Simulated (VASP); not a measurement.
Method: PBEsol GGA, VASP's PBE PAW potentials (set 64) (plane waves; VASP).

A VASP calculation is set up with these files.

### POSCAR
```
TaS2
1
    3.3288251887    -0.0000002005    -0.0000000000
   -1.6644123045     2.8828472823     0.0000000000
   -0.0000000000     0.0000000000    22.0277101390
Ta S
1 2
Direct
  0.0000000000   0.0000000000   0.5000000000
  0.3333330000   0.6666670000   0.5696358783
  0.6666670000   0.3333330000   0.4303641217
```

### INCAR
```
! general
SYSTEM  = TaS2
PREC    = Accurate
ENCUT   = 400   ! plane-wave cut-off (eV)
LREAL   = .FALSE.
LASPH   = .TRUE.   ! aspherical one-centre terms
ICHARG  = 11

! electronic loop
EDIFF   = 1E-7   ! SCF stop (eV)
NELM    = 100   ! most electronic steps
ALGO    = Normal
LMAXMIX = 6   ! l cut-off of mixed one-centre charges

! smearing
ISMEAR  = 0
SIGMA   = 0.05

! functional
GGA     = PS   ! PBEsol

! output
LWAVE   = .FALSE.
LCHARG  = .FALSE.
LORBIT  = 11
```

**KPOINTS**
```
k-points along high-symmetry lines
30
Line-mode
Reciprocal
  0.000000   0.000000   0.000000 ! GAMMA
  0.500000   0.000000   0.000000 ! M

  0.500000   0.000000   0.000000 ! M
  0.333333   0.333333   0.000000 ! K

  0.333333   0.333333   0.000000 ! K
  0.000000   0.000000   0.000000 ! GAMMA
```

POTCAR, in this order: Ta_pv S (PBE.64 set). Program: vasp_std. Read from the step before: CHGCAR.

Output of the run:

**OUTCAR**
```
 ion  position               nearest neighbor table
   1  0.000  0.000  0.500-   2 2.46   3 2.46   2 2.46   3 2.46   3 2.46   2 2.46
   2  0.333  0.667  0.570-   1 2.46   1 2.46   1 2.46
   3  0.667  0.333  0.430-   1 2.46   1 2.46   1 2.46
  LATTYP: Found a hexagonal cell.
 ALAT       =     3.3288251887
 C/A-ratio  =     6.6172625146
 Subroutine PRICEL returns:
 Original cell was already a primitive cell.
 Subroutine GETGRP returns: Found 12 space group operations
The static configuration has the point symmetry D_3d.
The dynamic configuration has the point symmetry D_3d.
 Subroutine INISYM returns: Found 12 space group operations
   k-points           NKPTS =     90   k-points in BZ     NKDIM =     90   number of bands    NBANDS=     15
   number of dos      NEDOS =    301   number of ions     NIONS =      3
   total plane-waves  NPLWV =  82944
   dimension x,y,z NGX =    24 NGY =   24 NGZ =  144
   dimension x,y,z NGXF=    48 NGYF=   48 NGZF=  288
   ions per type =               1   2
   PREC   = accura    normal or accurate (medium, high low for compatibility)
   ISTART =      0    job   : 0-new  1-cont  2-samecut
   ICHARG =     11    charge: 1-file 2-atom 10-const
   ISPIN  =      1    spin polarized calculation?
   LNONCOLLINEAR =      F non collinear calculations
   LSORBIT =      F    spin-orbit coupling
   INIWAV =      1    electr: 0-lowe 1-rand  2-diag
   ENCUT  =  400.0 eV  29.40 Ry    5.42 a.u.   5.43  5.43 35.92*2*pi/ulx,y,z
   NELM   =    100;   NELMIN=  2; NELMDL= -5     # of ELM steps
   EDIFF  = 0.1E-06   stopping-criterion for ELM
   LREAL  =      F    real-space projection
   NLSPLINE    = F    spline interpolate recip. space projectors
   LMAXMIX     =    6 max onsite mixed and CHGCAR
   VOSKOWN=      0    Vosko Wilk Nusair interpolation
   EDIFFG = 0.1E-05   stopping-criterion for IOM
   NSW    =      0    number of steps for IOM
   NBLOCK =      1;   KBLOCK =      1    inner block; outer block
   IBRION =     -1    ionic relax: 0-MD 1-quasi-New 2-CG
   NFREE  =      0    steps in history (QN), initial steepest desc. (CG)
   ISIF   =      2    stress and relaxation
   ISYM   =      2    0-nonsym 1-usesym 2-fastsym
...
```

OSZICAR:
```
       N       E                     dE             d eps       ncg     rms          rms(c)
DAV:   1     0.118679145928E+03    0.11868E+03   -0.94627E+03  3468   0.919E+02
DAV:   2    -0.116764356353E+02   -0.13036E+03   -0.12867E+03  3713   0.206E+02
DAV:   3    -0.236971025559E+02   -0.12021E+02   -0.11829E+02  3750   0.639E+01
DAV:   4    -0.239408614799E+02   -0.24376E+00   -0.24102E+00  3681   0.962E+00
DAV:   5    -0.239510320230E+02   -0.10171E-01   -0.96021E-02  3922   0.152E+00
DAV:   6    -0.239512436528E+02   -0.21163E-03   -0.21156E-03  3873   0.247E-01
DAV:   7    -0.239512529612E+02   -0.93083E-05   -0.93078E-05  4150   0.454E-02
DAV:   8    -0.239512532009E+02   -0.23978E-06   -0.23970E-06  3593   0.575E-03
DAV:   9    -0.239512532139E+02   -0.12925E-07   -0.12960E-07  3253   0.114E-03
   1 F= -.23951253E+02 E0= -.23949233E+02  d E =-.403972E-02
```

OUTCAR:
```
 val. band max:       -2.0581838051   @ k =   0.0862   0.0000   0.0000

 cond. band min:      -2.0435503977   @ k =   0.0172   0.0000   0.0000



 k-point     1 :       0.0000    0.0000    0.0000
  band No.  band energies     occupation
      1     -37.4276      2.00000
      2     -37.3865      2.00000
      3     -37.3864      2.00000
      4     -16.9964      2.00000
      5     -15.4676      2.00000
      6      -8.5523      2.00000
      7      -6.0104      2.00000
      8      -6.0104      2.00000
      9      -4.8669      2.00000
     10      -2.8237      2.00000
     11      -2.8237      2.00000
     12      -2.0653      1.32176
     13      -2.0653      1.32153
     14      -1.8645      0.00000
     15       1.9055      0.00000

 k-point     2 :       0.0172    0.0000    0.0000
  band No.  band energies     occupation
      1     -37.4274      2.00000
      2     -37.3874      2.00000
      3     -37.3867      2.00000
      4     -16.9917      2.00000
      5     -15.4670      2.00000
      6      -8.5467      2.00000
      7      -6.0313      2.00000
      8      -6.0079      2.00000
      9      -4.8486      2.00000
     10      -2.8823      2.00000
     11      -2.8553      2.00000
     12      -2.0436      0.84102
     13      -2.0325      0.60846
     14      -1.8495      0.00000
     15       1.8824      0.00000

 k-point     3 :       0.0345    0.0000    0.0000
  band No.  band energies     occupation
      1     -37.4269      2.00000
      2     -37.3902      2.00000
      3     -37.3873      2.00000
      4     -16.9776      2.00000
      5     -15.4651      2.00000
      6      -8.5299      2.00000
      7      -6.0898      2.00000
      8      -6.0004      2.00000
      9      -4.7979      2.00000
     10      -3.0325      2.00000
     11      -2.9371      2.00000
     12      -2.0140      0.30009
     13      -1.9473      0.00348
     14      -1.7937      0.00000
     15       1.8254      0.00000

...
```

The density is held fixed in this step, so its total energy and stress have no physical meaning. The cell holds a wide vacuum, so values per volume refer to the whole cell. Unless said otherwise, spin-orbit coupling is left out, though it shifts the bands of the heavy elements here.

The cell is a sheet with vacuum, built from a generated structure.
